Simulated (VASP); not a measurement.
# A VASP study of MnS (Alabandite) (PBEsol + D3(BJ) + U): structure first, properties next, part 3 of 12

What structure does MnS (Alabandite) take at this level, and what are its properties? The start is a cell from a database of measured crystal structures.

VASP 6.6.1, plane waves and PAW; the level of theory is named at each step.

So far, gap on the k-mesh (eV): step 2 (magnetic order: ferromagnetic) 0.269; step 3 (magnetic order: antiferromagnetic, q = (0, 0, 1/2)) 2.00.

## Step 4: Magnetic order: antiferromagnetic, q = (1/2, 1/2, 0)

Level of this step: PBEsol with D3(BJ), DFT+U (Mn d 3 eV), spin-polarised from an antiferromagnetic start; plane waves and PAW (Mn_pv, S) (VASP).

Next, a pattern with opposite moments, which needs a doubled cell; q is given in the reciprocal vectors of the primitive cell.

File INCAR:

```
SYSTEM = MnS
PREC = Accurate
ENCUT = 400
EDIFF = 1E-06
NELM = 100
ISMEAR = 0
SIGMA = 0.05
LREAL = .FALSE.
ALGO = Normal
GGA = PS
IVDW = 12
NBANDS = 27
ISPIN = 2
MAGMOM = 4 -4 0 0
LDAU = .TRUE.
LDAUTYPE = 2
LDAUL = 2 -1
LDAUU = 3 0
LDAUJ = 0 0
LDAUPRINT = 1
LASPH = .TRUE.
LMAXMIX = 4
LORBIT = 11
LWAVE = .FALSE.
LCHARG = .FALSE.
KPAR = 4
ISIF = 2
```

File POSCAR:

```
MnS
1.0
    2.6118000000      2.6118000000      0.0000000000
   -2.6118000000      2.6118000000      0.0000000000
    0.0000000000      0.0000000000      5.2236000000
Mn S
2 2
Direct
    0.0000000000      0.0000000000      0.0000000000
    0.5000000000      0.5000000000      0.5000000000
    0.0000000000      0.0000000000      0.5000000000
    0.5000000000      0.5000000000      0.0000000000
```

File KPOINTS:

```
Automatic mesh
0
Gamma
6 6 5
0 0 0
```

PAW data sets: Mn_pv and S (PBE family, release 64).

On the command line:

```sh
$ mpirun -np 4 vasp_std
```

Output:

```text
[... set-up lines as in an earlier step ...]
 entering main loop
       N       E                     dE             d eps       ncg     rms          rms(c)
DAV:   1     0.333091638272E+03    0.33309E+03   -0.18570E+04  3584   0.125E+03
DAV:   2    -0.225241106395E+01   -0.33534E+03   -0.32436E+03  3296   0.377E+02
DAV:   3    -0.270475235644E+02   -0.24795E+02   -0.24365E+02  3825   0.106E+02
DAV:   4    -0.277014987451E+02   -0.65398E+00   -0.65204E+00  3755   0.175E+01
DAV:   5    -0.277131903001E+02   -0.11692E-01   -0.11686E-01  3818   0.263E+00    0.159E+01
DAV:   6    -0.273423438546E+02    0.37085E+00   -0.21088E+01  3549   0.446E+01    0.169E+01
DAV:   7    -0.279209752097E+02   -0.57863E+00   -0.23870E+00  3414   0.132E+01    0.945E+00
DAV:   8    -0.279203033222E+02    0.67189E-03   -0.27102E-01  3753   0.443E+00    0.514E+00
DAV:   9    -0.279222800572E+02   -0.19767E-02   -0.44527E-02  3621   0.197E+00    0.427E-01
DAV:  10    -0.279261080001E+02   -0.38279E-02   -0.13076E-02  3754   0.144E+00    0.284E-01
DAV:  11    -0.279265920264E+02   -0.48403E-03   -0.18435E-03  3896   0.287E-01    0.144E-01
DAV:  12    -0.279266429415E+02   -0.50915E-04   -0.20595E-04  3721   0.847E-02    0.800E-02
DAV:  13    -0.279266554697E+02   -0.12528E-04   -0.27223E-05  3763   0.328E-02    0.350E-02
DAV:  14    -0.279266583874E+02   -0.29177E-05   -0.57182E-06  3867   0.138E-02    0.128E-02
DAV:  15    -0.279266573946E+02    0.99283E-06   -0.70394E-06  4039   0.159E-02
   1 F= -.29331713E+02 E0= -.29331713E+02  d E =-.905187E-11  mag=    -0.0000
```

Run time: 19 s. Hardware: 4 MPI ranks of Intel Xeon Platinum 8259CL at 2.50GHz (Skylake/Cascade Lake), shared host; peak memory 0.82 GiB.

Parts of OUTCAR (step 4):

```text
  LATTYP: Found a simple tetragonal cell.
 ALAT       =     3.6936429822
 C/A-ratio  =     1.4142135624

 Subroutine GETGRP returns: Found 16 space group operations
 (whereof 16 operations were pure point group operations)

The static configuration has the point symmetry D_4h.

 Found     30 irreducible k-points:

   k-points           NKPTS =     30   k-points in BZ     NKDIM =     30   number of bands    NBANDS=     27

   dimension x,y,z NGX =    24 NGY =   24 NGZ =   36
   dimension x,y,z NGXF=    48 NGYF=   48 NGZF=   72

   ENCUT  =  400.0 eV  29.40 Ry    5.42 a.u.   6.02  6.02  8.52*2*pi/ulx,y,z

   NELECT =      38.0000    total number of electrons

atom =   1  type =  1  l = 2

 onsite density matrix

spin component  1

  0.9287 -0.0000  0.0000  0.0000 -0.0000
 -0.0000  0.9261 -0.0000 -0.0000  0.0000
  0.0000 -0.0000  0.9492 -0.0000 -0.0000
  0.0000 -0.0000 -0.0000  0.9261 -0.0000
 -0.0000  0.0000 -0.0000 -0.0000  0.9495

spin component  2

  0.0176  0.0000 -0.0000 -0.0000  0.0000
  0.0000  0.0196 -0.0000  0.0000 -0.0000
 -0.0000 -0.0000  0.0839 -0.0000  0.0000
 -0.0000  0.0000 -0.0000  0.0196  0.0000
  0.0000 -0.0000  0.0000  0.0000  0.0873

 occupancies and eigenvectors

  o =  0.0176  v =  0.0000  0.0000  0.0000  0.0000  0.0000  1.0000 -0.0000  0.0000  0.0000 -0.0000      0.0000  0.0000  0.0000  0.0000  0.0000  0.0000  0.0000  0.0000  0.0000  0.0000
  o =  0.0196  v =  0.0000  0.0000  0.0000  0.0000  0.0000 -0.0000 -1.0000  0.0000 -0.0022  0.0000      0.0000  0.0000  0.0000  0.0000  0.0000  0.0000  0.0000  0.0000  0.0000  0.0000
  o =  0.0196  v =  0.0000  0.0000  0.0000  0.0000  0.0000  0.0000  0.0022 -0.0000 -1.0000  0.0000      0.0000  0.0000  0.0000  0.0000  0.0000  0.0000  0.0000  0.0000  0.0000  0.0000
  o =  0.0839  v =  0.0000  0.0000  0.0000  0.0000  0.0000  0.0000 -0.0000 -1.0000 -0.0000  0.0000      0.0000  0.0000  0.0000  0.0000  0.0000  0.0000  0.0000  0.0000  0.0000  0.0000
  o =  0.0873  v =  0.0000  0.0000  0.0000  0.0000  0.0000 -0.0000 -0.0000 -0.0000 -0.0000 -1.0000      0.0000  0.0000  0.0000  0.0000  0.0000  0.0000  0.0000  0.0000  0.0000  0.0000
  o =  0.9261  v =  0.0000 -0.0582 -0.0000 -0.9983  0.0000  0.0000  0.0000  0.0000  0.0000  0.0000      0.0000  0.0000  0.0000  0.0000  0.0000  0.0000  0.0000  0.0000  0.0000  0.0000
  o =  0.9261  v =  0.0000  0.9983  0.0000 -0.0582  0.0000  0.0000  0.0000  0.0000  0.0000  0.0000      0.0000  0.0000  0.0000  0.0000  0.0000  0.0000  0.0000  0.0000  0.0000  0.0000
  o =  0.9287  v =  1.0000  0.0000  0.0000  0.0000  0.0000  0.0000  0.0000  0.0000  0.0000  0.0000      0.0000  0.0000  0.0000  0.0000  0.0000  0.0000  0.0000  0.0000  0.0000  0.0000
  o =  0.9492  v =  0.0000 -0.0000  1.0000 -0.0000  0.0000  0.0000  0.0000  0.0000  0.0000  0.0000      0.0000  0.0000  0.0000  0.0000  0.0000  0.0000  0.0000  0.0000  0.0000  0.0000
  o =  0.9495  v =  0.0000 -0.0000 -0.0000  0.0000  1.0000  0.0000  0.0000  0.0000  0.0000  0.0000      0.0000  0.0000  0.0000  0.0000  0.0000  0.0000  0.0000  0.0000  0.0000  0.0000

atom =   2  type =  1  l = 2

 onsite density matrix

spin component  1

  0.0176 -0.0000 -0.0000 -0.0000  0.0000
 -0.0000  0.0196 -0.0000 -0.0000  0.0000
 -0.0000 -0.0000  0.0839 -0.0000 -0.0000
 -0.0000 -0.0000 -0.0000  0.0196  0.0000
  0.0000  0.0000 -0.0000  0.0000  0.0873

spin component  2

  0.9287  0.0000  0.0000  0.0000 -0.0000
  0.0000  0.9261 -0.0000 -0.0000 -0.0000
  0.0000 -0.0000  0.9492  0.0000  0.0000
  0.0000 -0.0000  0.0000  0.9261 -0.0000
 -0.0000 -0.0000  0.0000 -0.0000  0.9495

 occupancies and eigenvectors

  o =  0.0176  v =  1.0000  0.0000  0.0000  0.0000 -0.0000  0.0000  0.0000  0.0000  0.0000  0.0000      0.0000  0.0000  0.0000  0.0000  0.0000  0.0000  0.0000  0.0000  0.0000  0.0000
  o =  0.0196  v =  0.0000 -0.0163 -0.0000 -0.9999  0.0000  0.0000  0.0000  0.0000  0.0000  0.0000      0.0000  0.0000  0.0000  0.0000  0.0000  0.0000  0.0000  0.0000  0.0000  0.0000
  o =  0.0196  v = -0.0000  0.9999 -0.0000 -0.0163  0.0000  0.0000  0.0000  0.0000  0.0000  0.0000      0.0000  0.0000  0.0000  0.0000  0.0000  0.0000  0.0000  0.0000  0.0000  0.0000
  o =  0.0839  v = -0.0000  0.0000  1.0000 -0.0000  0.0000  0.0000  0.0000  0.0000  0.0000  0.0000      0.0000  0.0000  0.0000  0.0000  0.0000  0.0000  0.0000  0.0000  0.0000  0.0000
  o =  0.0873  v =  0.0000 -0.0000 -0.0000  0.0000  1.0000  0.0000  0.0000  0.0000  0.0000  0.0000      0.0000  0.0000  0.0000  0.0000  0.0000  0.0000  0.0000  0.0000  0.0000  0.0000
  o =  0.9261  v =  0.0000  0.0000  0.0000  0.0000  0.0000  0.0000 -0.9726 -0.0000 -0.2325  0.0000      0.0000  0.0000  0.0000  0.0000  0.0000  0.0000  0.0000  0.0000  0.0000  0.0000
  o =  0.9261  v =  0.0000  0.0000  0.0000  0.0000  0.0000  0.0000  0.2325 -0.0000 -0.9726 -0.0000      0.0000  0.0000  0.0000  0.0000  0.0000  0.0000  0.0000  0.0000  0.0000  0.0000
  o =  0.9287  v =  0.0000  0.0000  0.0000  0.0000  0.0000  1.0000  0.0000  0.0000  0.0000  0.0000      0.0000  0.0000  0.0000  0.0000  0.0000  0.0000  0.0000  0.0000  0.0000  0.0000
  o =  0.9492  v =  0.0000  0.0000  0.0000  0.0000  0.0000  0.0000  0.0000 -1.0000  0.0000  0.0000      0.0000  0.0000  0.0000  0.0000  0.0000  0.0000  0.0000  0.0000  0.0000  0.0000
  o =  0.9495  v =  0.0000  0.0000  0.0000  0.0000  0.0000  0.0000 -0.0000 -0.0000  0.0000 -1.0000      0.0000  0.0000  0.0000  0.0000  0.0000  0.0000  0.0000  0.0000  0.0000  0.0000

 E-fermi :   6.4339

 spin component 1
 k-point     1 :       0.0000    0.0000    0.0000
  band No.  band energies     occupation
    ...
     15       3.2827      1.00000
     16       3.2827      1.00000
     17       4.8950      1.00000
     18       4.8950      1.00000
     19       4.8960      1.00000
     20       7.1093      0.00000
     21       7.5068      0.00000
     22       8.1420      0.00000
     23       8.5759      0.00000
     24       8.5759      0.00000
    ...

 k-point     2 :       0.1667    0.0000    0.0000
  band No.  band energies     occupation
    ...
     15       2.7426      1.00000
     16       3.5639      1.00000
     17       3.9246      1.00000
     18       4.6818      1.00000
     19       5.0357      1.00000
     20       7.6075      0.00000
     21       8.3503      0.00000
     22       8.6083      0.00000
     23       8.6445      0.00000
     24       8.6458      0.00000
    ...

 k-point     3 :       0.3333    0.0000    0.0000
  band No.  band energies     occupation
    ...
     15       2.2485      1.00000
     16       3.2201      1.00000
     17       3.5941      1.00000
     18       4.1596      1.00000
     19       5.7411      1.00000
     20       8.4534      0.00000
     21       8.5826      0.00000
     22       8.6751      0.00000
     23       8.8407      0.00000
     24       9.7751      0.00000
    ...

 k-point     4 :       0.5000    0.0000    0.0000
  band No.  band energies     occupation
    ...
     15       2.4316      1.00000
     16       3.1386      1.00000
     17       3.5263      1.00000
     18       3.8085      1.00000
     19       6.2256      1.00000
     20       8.5865      0.00000
     21       8.7096      0.00000
     22       8.9694      0.00000
     23       9.1009      0.00000
     24      10.5210      0.00000
    ...

 Edisp (eV)   -1.40506

  Total      -2.48553    -2.48553    -2.48164     0.00000    -0.00000     0.00000
  in kB     -55.87919   -55.87919   -55.79166     0.00000    -0.00000     0.00000
  external pressure =      -55.85 kB  Pullay stress =        0.00 kB

  energy-cutoff  :      400.00
  volume of cell :       71.27
      direct lattice vectors                 reciprocal lattice vectors
     2.611800000  2.611800000  0.000000000     0.191438854  0.191438854  0.000000000
    -2.611800000  2.611800000  0.000000000    -0.191438854  0.191438854  0.000000000
     0.000000000  0.000000000  5.223600000     0.000000000  0.000000000  0.191438854

 POSITION                                       TOTAL-FORCE (eV/Angst)
 -----------------------------------------------------------------------------------
      0.00000      0.00000      0.00000        -0.000000      0.000000     -0.000000
      0.00000      2.61180      2.61180        -0.000000     -0.000000      0.000000
      0.00000      0.00000      2.61180         0.000000     -0.000000     -0.000000
      0.00000      2.61180      0.00000         0.000000     -0.000000     -0.000000
 -----------------------------------------------------------------------------------
    total drift:                               -0.000000      0.000000     -0.000000

  FREE ENERGIE OF THE ION-ELECTRON SYSTEM (eV)
  ---------------------------------------------------
  free  energy   TOTEN  =       -29.3317126930 eV

  energy  without entropy=      -29.3317126929  energy(sigma->0) =      -29.33171269

 total charge
# of ion       s       p       d       tot
------------------------------------------
    1        0.220   6.171   4.890  11.281
    2        0.220   6.171   4.890  11.281
    3        1.316   2.422   0.000   3.738
    4        1.316   2.422   0.000   3.738
--------------------------------------------------
tot          3.073  17.185   9.780  30.038

 magnetization (x)
# of ion       s       p       d       tot
------------------------------------------
    1        0.039   0.036   4.442   4.518
    2       -0.039  -0.036  -4.442  -4.518
    3       -0.007  -0.025   0.000  -0.031
    4        0.007   0.025   0.000   0.031
--------------------------------------------------
tot          0.000   0.000   0.000   0.000

[... 6 further parts left out ...]
```

At this level the cell is under a tension of 5.6 GPa, so at these settings it is away from equilibrium.

This step gave:

```yaml
irreducible_k_points: 30
symmetry_operations: 16
free_energy_toten: -29.33 eV
fermi_energy: 6.434 eV
pressure: -5.585 GPa
valence_top_at_k: 0.5, 0, 0
conduction_bottom_at_k: 0, 0, 0
least_direct_gap_at_k: 0, 0, 0
gap_on_the_k_mesh: 0.8837 eV
least_direct_gap_on_the_k_mesh: 2.213 eV
```

Spin moment in the PAW sphere by atom:

```tsv
atom	spin moment in the PAW sphere (μB)
Mn1	4.52
Mn2	-4.52
S3	-0.03
S4	0.03
```

The energy lies -11.6 meV an atom from the first pattern. The run ends antiferromagnetic with a largest moment of 4.52 μB, and the mesh shows a gap of 0.88 eV.

## Step 5: The orders side by side

This step: collinear orders at PBEsol, DFT+U (Mn d 3 eV); plane waves and PAW (VASP 6.6.1).

Derived from the runs above.

Patterns, by row:

```tsv
start	atoms	energy less that of the first (meV/atom)	largest site moment (μB)	end state
ferromagnetic	2	0	4.55	ferromagnetic
antiferromagnetic, q = (0, 0, 1/2)	4	-35.2	4.45	antiferromagnetic
antiferromagnetic, q = (1/2, 1/2, 0)	4	-11.6	4.52	antiferromagnetic
```

The session goes on in the lowest magnetic state found: antiferromagnetic, q = (0, 0, 1/2). The next one lies 23.6 meV an atom higher.

(Continued in part 4 of 12.)

[Lines on the potential files, build, host, timing and source positions are cut from VASP's logs without a mark.]

[Logs are printed without paths, hosts, clocks, repeated set-up lines and the standing remarks that a program may print on its own settings, such as how far it seeks lower states.]

[Hosts, paths, dates, database ids (printed as entryN), source tags and the programs' standing remarks are cut or masked in the printed files.]

[A measured line is paired with the nearest computed mode of its activity, which favours agreement.]

[In band tables of VASP the shares of atoms and orbitals are scaled to a sum of 1 inside the atoms' spheres.]
